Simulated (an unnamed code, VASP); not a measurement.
# In2S: VASP beside the unnamed code, part 2 of 2

One calculation is typed for both programs; each brings its own data sets. How far apart do they land? The cell is generated by rule, not measured, and may not be a known phase. The cell is taken from a series of runs on this material, whose earlier steps may have relaxed, scaled, displaced or heated it; both programs get it as it stands.

VASP 6.6.1 and the unnamed code.

So far. Step 5 (unnamed code: single point, PBEsol, pair 2): The run ends at a pressure of -0.04 GPa, with forces up to 0.25 eV/Å.

### Step 6. VASP: single point, PBEsol, pair 2

Level of this step: PBEsol; plane waves and PAW (S, In_d); invented cell (VASP).

The same cell, functional, mesh and smearing now go to VASP, with its own data sets.

INCAR reads:

```
SYSTEM = In2S
PREC = Accurate
ENCUT = 500
EDIFF = 1E-06
NELM = 120
ISMEAR = 1
SIGMA = 0.15
LREAL = .FALSE.
ALGO = Normal
GGA = PS
NBANDS = 39
LORBIT = 11
LWAVE = .FALSE.
LCHARG = .FALSE.
ISIF = 2
LASPH = .TRUE.
GGA_COMPAT = .FALSE.
KPAR = 2
```

POSCAR reads:

```
In2S
1.0
    0.0000000000     -3.4890740757     -3.4890740757
    0.0000000000      3.4890740757     -3.4890740757
    6.9781481514      0.0000000000      0.0000000000
S In
2 4
Direct
    0.5165877905      0.5230187619      0.5000000000
    0.9834122095      0.9769812381      0.0000000000
    0.0021300912      0.4970440872      0.7500000000
    0.4978699088      0.0029559128      0.2500000000
    0.0021300912      0.4970440872      0.2500000000
    0.4978699088      0.0029559128      0.7500000000
```

KPOINTS reads:

```
Automatic mesh
0
Gamma
6 6 6
0 0 0
```

Potentials, in the order of the species: S and In_d (PBE family, release 64).

The run is started by

```bash
> mpirun -np 2 vasp_std
```

Numbers of over 12 decimals in the logs are rounded to 6 here.

The program printed:

```text
[banner, memory and clock lines left out]
running    2 mpi-ranks, on    1 nodes
[...]
[... a notice as in an earlier step ...]

 LDA part: xc-table for (Slater+PW92), standard interpolation
 POSCAR, INCAR and KPOINTS ok, starting setup
[...]
entering main loop
       N       E                     dE             d eps       ncg     rms          rms(c)
DAV:   1     0.625406974770E+03    0.62541E+03   -0.28997E+04  6240   0.193E+03
DAV:   2     0.619411231563E+02   -0.56347E+03   -0.54993E+03  6247   0.492E+02
DAV:   3    -0.165188886088E+02   -0.78460E+02   -0.74520E+02  7851   0.191E+02
DAV:   4    -0.214483590299E+02   -0.49295E+01   -0.48287E+01  7459   0.472E+01
[...]
DAV:  12    -0.207681814158E+02   -0.19737E-04   -0.10398E-04  9544   0.533E-02    0.214E-02
DAV:  13    -0.207681807676E+02    0.64818E-06   -0.16797E-05  8350   0.364E-02    0.661E-03
DAV:  14    -0.207681813422E+02   -0.57451E-06   -0.20397E-06  5784   0.779E-03
   1 F= -.20768181E+02 E0= -.20769112E+02  d E =0.279228E-02
```

Hardware: 2 MPI ranks of AMD EPYC 7R43 (Zen 3), shared host.

Parts of OUTCAR (step 6):

```text
  Total       -0.2166875     -0.0194466      0.1048502      0.0000000     -0.0343738      0.0000000
  in kB       -2.0434019     -0.1833851      0.9887559      0.0000000     -0.3241507      0.0000000
  external PRESSURE =      -0.4126770 kB  Pullay stress =       0.0000000 kB

 POSITION                                       TOTAL-FORCE (eV/Angst)
 -----------------------------------------------------------------------------------
      3.48907      0.02244     -3.62726         0.000000      0.028552     -0.244851
      0.00000     -0.02244     -6.83996         0.000000     -0.028552      0.244851
      5.23361      1.72679     -1.74166        -0.006623     -0.128966      0.022676
      1.74454     -1.72679     -1.74742        -0.006623      0.128966     -0.022676
      1.74454      1.72679     -1.74166         0.006623     -0.128966      0.022676
      5.23361     -1.72679     -1.74742         0.006623      0.128966     -0.022676
 -----------------------------------------------------------------------------------
    total drift:                                0.000000      0.000000     -0.000000

  FREE ENERGIE OF THE ION-ELECTRON SYSTEM (eV)
  ---------------------------------------------------
  free  energy   TOTEN  =       -20.7681813422 eV

  energy  without entropy=      -20.7709736257  energy(sigma->0) =      -20.76911210

[... 2 parts as in an earlier step ...]

[... 1 further part left out ...]
[key lines of the parts left out:]
E-fermi :   5.3608
```

The run ends at a pressure of -0.04 GPa, with forces up to 0.25 eV/Å.

### Step 7. Differences

Both answers:

| quantity | unnamed code | VASP | difference |
| --- | --- | --- | --- |
| pressure (GPa) | -0.04 | -0.04 | +0.01 |

Forces (eV/Å; atoms numbered as in POSCAR):

| atom | unnamed code x, y, z | VASP x, y, z |
| --- | --- | --- |
| S1 | 0.000, 0.029, -0.249 | 0.000, 0.029, -0.245 |
| S2 | 0.000, -0.029, 0.249 | 0.000, -0.029, 0.245 |
| In3 | -0.007, -0.126, 0.022 | -0.007, -0.129, 0.023 |
| In4 | -0.007, 0.126, -0.022 | -0.007, 0.129, -0.023 |
| In5 | 0.007, -0.126, 0.022 | 0.007, -0.129, 0.023 |
| In6 | 0.007, 0.126, -0.022 | 0.007, 0.129, -0.023 |

The forces differ by 2.0 meV/Å r.m.s., which is 1.9 % of the r.m.s. force of 0.103 eV/Å (both taken over all components).

### Step 8. VASP: single point, PBEsol, pair 3

A single point takes one fixed geometry, so differences don't come from the geometry; what else differs is listed under the comparison.

INCAR is that of step 6.

POSCAR reads:

```
In2S
1.0
    0.0000000000     -3.4890740757     -3.4890740757
    0.0000000000      3.4890740757     -3.4890740757
    6.9781481514      0.0000000000      0.0000000000
S In
2 4
Direct
    0.5260665280      0.5361723401      0.5000000000
    0.9739334720      0.9638276599      0.0000000000
    0.0033472862      0.4953549941      0.7500000000
    0.4966527138      0.0046450059      0.2500000000
    0.0033472862      0.4953549941      0.2500000000
    0.4966527138      0.0046450059      0.7500000000
```

KPOINTS is that of step 6.

The run is started by

```bash
> mpirun -np 2 vasp_std
```

The program printed:

```text
[... set-up lines as in an earlier step ...]
 entering main loop
       N       E                     dE             d eps       ncg     rms          rms(c)
DAV:   1     0.624967556488E+03    0.62497E+03   -0.28982E+04  6240   0.193E+03
DAV:   2     0.616082365415E+02   -0.56336E+03   -0.54963E+03  6240   0.491E+02
DAV:   3    -0.167003489561E+02   -0.78309E+02   -0.74617E+02  7869   0.192E+02
DAV:   4    -0.215159282840E+02   -0.48156E+01   -0.47207E+01  7485   0.471E+01
[...]
DAV:  12    -0.208224492062E+02   -0.78511E-05   -0.60555E-05  9715   0.480E-02    0.184E-02
DAV:  13    -0.208224524627E+02   -0.32565E-05   -0.86670E-06  7097   0.241E-02    0.513E-03
DAV:  14    -0.208224527860E+02   -0.32326E-06   -0.75099E-07  4641   0.593E-03
   1 F= -.20822453E+02 E0= -.20824004E+02  d E =0.465448E-02
```

Parts of OUTCAR (step 8):

```text
  Total       -0.3234543     -0.1464002      0.0318959      0.0000000     -0.1019382      0.0000000
  in kB       -3.0502321     -1.3805806      0.3007838      0.0000000     -0.9612956      0.0000000
  external PRESSURE =      -1.3766763 kB  Pullay stress =       0.0000000 kB

 POSITION                                       TOTAL-FORCE (eV/Angst)
 -----------------------------------------------------------------------------------
      3.48907      0.03526     -3.70623         0.000000      0.039064     -0.339202
      0.00000     -0.03526     -6.76099         0.000000     -0.039064      0.339202
      5.23361      1.71665     -1.74001        -0.016419     -0.195526      0.041519
      1.74454     -1.71665     -1.74906        -0.016419      0.195526     -0.041519
      1.74454      1.71665     -1.74001         0.016419     -0.195526      0.041519
      5.23361     -1.71665     -1.74906         0.016419      0.195526     -0.041519
 -----------------------------------------------------------------------------------
    total drift:                               -0.000000      0.000000     -0.000000

  FREE ENERGIE OF THE ION-ELECTRON SYSTEM (eV)
  ---------------------------------------------------
  free  energy   TOTEN  =       -20.8224527860 eV

  energy  without entropy=      -20.8271072637  energy(sigma->0) =      -20.82400428

[... 2 parts as in an earlier step ...]

[... 1 further part left out ...]
[key lines of the parts left out:]
E-fermi :   5.3225
```

The run ends at a pressure of -0.14 GPa, with forces up to 0.34 eV/Å.

### Step 9. The unnamed code: single point, PBEsol, pair 3

The same cell, functional, mesh and smearing now go to the unnamed code, which takes its cutoff from its data sets.

The cell is taken from a series of runs on this material, whose earlier steps may have relaxed, scaled, displaced or heated it; both programs get it as it stands.

input.yaml reads:

```yaml
crystal:
  lattice:
    - [0.0, -3.4890740757, -3.4890740757]
    - [0.0, 3.4890740757, -3.4890740757]
    - [6.9781481514, 0.0, 0.0]
  atoms:
    - { symbol: S, position: [0.526066528, 0.5361723401, 0.5] }
    - { symbol: S, position: [-0.026066528, -0.0361723401, 0.0] }
    - { symbol: In, position: [0.0033472862, 0.4953549941, 0.75] }
    - { symbol: In, position: [0.4966527138, 0.0046450059, 0.25] }
    - { symbol: In, position: [1.0033472862, 0.4953549941, 0.25] }
    - { symbol: In, position: [0.4966527138, 0.0046450059, 0.75] }
kpoints:
  mp_grid: { grid: [6, 6, 6] }
hamiltonian:
  xc: pbesol
scf:
  occupations: { method: methfessel_paxton, width: 0.15 }
output:
  forces: true
  stress: true
  eigenvalues: true
```

The run is started by

```bash
> dft run input.yaml --threads 4 --pin off --max-ram 7168MiB --backend cpu --events-out ev --progress --plain --runs-dir out
```

The program printed:

```text
[...]
Crystal: 6 atoms, lattice volume = 169.899 Å³
Basis set: ecut = 420 eV, 3299 PW (Γ), exchange–correlation on 72×72×96 points (8 copies of the dense FFT grid, shifted against one another)
Bands: 39, of which v1, the nominal top of the filled ones, is band 32 counted from 1 (31 counted from 0)
Symmetry: 4 space group operations
[...]
k-points: 80 of 216
[...]
k-point 0: bands = [... 28 lower, 4.4697, 4.8871, 6.1727, 6.4538, 7.2368, 7.7594, 7.8615, 8.6933, ... 3 higher]
  k-point 1: bands = [... 28 lower, 4.6177, 4.8084, 5.9446, 6.0859, 7.4888, 8.0146, 8.4645, 8.6703, ... 3 higher]
  k-point 2: bands = [... 28 lower, 4.6952, 5.0348, 5.2796, 5.8779, 8.0882, 8.4116, 8.7440, 9.3947, ... 3 higher]
  k-point 79: bands = [... 28 lower, 6.3243, 6.3243, 6.5431, 6.5431, 7.6982, 7.6982, 8.4231, 8.4231, ... 3 higher]
[key lines of the parts left out:]
SCF converged after 8 iterations
Free energy (F): -23871.561544 eV
Fermi energy:    7.300022 eV
P = ⅓ Tr σ = -0.1329 GPa (-1.329 kbar)
```

Run time: 5.4 s. Hardware: 4 threads of Intel Xeon 6975P-C (Granite Rapids), shared host.

The run ends at a pressure of -0.13 GPa, with forces up to 0.35 eV/Å.

### Step 10. Comparison

Compared:

| quantity | unnamed code | VASP | difference |
| --- | --- | --- | --- |
| pressure (GPa) | -0.13 | -0.14 | 0.00 |

Forces (eV/Å; atoms numbered as in POSCAR):

| atom | unnamed code x, y, z | VASP x, y, z |
| --- | --- | --- |
| S1 | 0.000, 0.040, -0.344 | 0.000, 0.039, -0.339 |
| S2 | 0.000, -0.040, 0.344 | 0.000, -0.039, 0.339 |
| In3 | -0.016, -0.191, 0.041 | -0.016, -0.196, 0.042 |
| In4 | -0.016, 0.191, -0.041 | -0.016, 0.196, -0.042 |
| In5 | 0.016, -0.191, 0.041 | 0.016, -0.196, 0.042 |
| In6 | 0.016, 0.191, -0.041 | 0.016, 0.196, -0.042 |

The forces differ by 2.8 meV/Å r.m.s., which is 1.9 % of the r.m.s. force of 0.148 eV/Å (both taken over all components).

### Step 11. What came out

| Property | Result |
| --- | --- |
| r.m.s. force difference (single point, PBEsol, pair 1) | 1.2 meV/Å |
| r.m.s. force difference (single point, PBEsol, pair 2) | 2.0 meV/Å |
| r.m.s. force difference (single point, PBEsol, pair 3) | 2.8 meV/Å |

What this shows: The r.m.s. force difference is 2.8 meV/Å (single point, PBEsol, pair 3), within the 12 meV/Å picked in this series as the mark of a large difference. 5 further pairs of this series are not shown here. Such differences can come from data sets, numerical settings and the points named under the comparisons, not from the functional's error against experiment.

[Lines on the potential files, build, host, timing and source positions are cut from VASP's logs without a mark.]

[Logs are printed without paths, hosts, clocks, repeated set-up lines and the standing remarks that a program may print on its own settings, such as how far it seeks lower states.]

[Hosts, paths, dates, database ids (printed as entryN), source tags and the programs' standing remarks are cut or masked in the printed files.]

[VASP runs that did not converge can be left out without a line of their own.]
